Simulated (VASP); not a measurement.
Here is the system:

```
CELL_PARAMETERS angstrom
      1.83595    -3.17995     0.00000
      1.83595     3.17995     0.00000
      0.00000     0.00000     6.21858
ATOMIC_POSITIONS crystal
  Sn 0.00000 0.00000 0.00000
  S  0.33333 0.66667 0.23501
  S  0.66667 0.33333 0.76499
```

All values below come from r2SCAN meta-GGA, VASP's PBE PAW potentials (set 64) (plane waves; VASP). Run with 480 eV cut-off, 6×6×4 Γ-centred mesh, Gaussian smearing of 0.050 eV, potentials Sn_d S.

Energy and stress use the plane-wave basis of the starting cell.

Task: The ions, cell shape and volume at an external pressure of 1.0 GPa are relaxed. Predict the relaxed structure.

Result: 
```
CELL_PARAMETERS angstrom
      1.82964    -3.16904     0.00000
      1.82964     3.16904     0.00000
      0.00000     0.00000     5.96724
ATOMIC_POSITIONS crystal
  Sn 0.00000 0.00000 0.00000
  S  0.33333 0.66667 0.24495
  S  0.66667 0.33333 0.75505
```
Space group P-3m1 (164), at a tolerance of 0.03 Å.

Task: How do energy and volume change from the first to the last step?

Result: The energy (σ→0) changes by +3.4 meV/atom and the volume by -4.7 %, in 13 ionic steps.

The compound is SnS2 in the 1T layered structure. This run relaxes it under an external pressure of 1 GPa. Symmetry was kept, so distortions that lower it aren't found.
